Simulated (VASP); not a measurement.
Given:

```yaml
crystal:
  lattice:
    - [4.20137, 0.00000, 0.00000]
    - [0.00000, 4.20137, 0.00000]
    - [0.00000, 0.00000, 4.20137]
  atoms:
    - { symbol: K, position: [0.00000, 0.00000, 0.00000] }
    - { symbol: Zn, position: [0.50000, 0.50000, 0.50000] }
    - { symbol: F, position: [0.50000, 0.00000, 0.50000] }
    - { symbol: F, position: [0.00000, 0.50000, 0.50000] }
    - { symbol: F, position: [0.50000, 0.50000, 0.00000] }
```

All values below come from revPBE GGA, VASP's PBE PAW potentials (set 64) (plane waves; VASP). Run with 520 eV cut-off, 5×5×5 Γ-centred mesh, Gaussian smearing of 0.050 eV, potentials K_sv Zn F.

### Question
Give the energy at these volumes per atom, relative to the lowest: 13.86, 14.30, 14.74, 15.18, 15.62 Å³.

### Answer
13.7, 3.8, 0.0, 1.4, 7.1 meV/atom. A third-order Birch-Murnaghan fit gives B0 = 60.5 GPa and B0′ = 4.6.

The compound is KZnF3 in the cubic perovskite structure. The cell given is the one at the fit's minimum; its volume is 12 % above that of the starting cell (a = 4.05 Å).
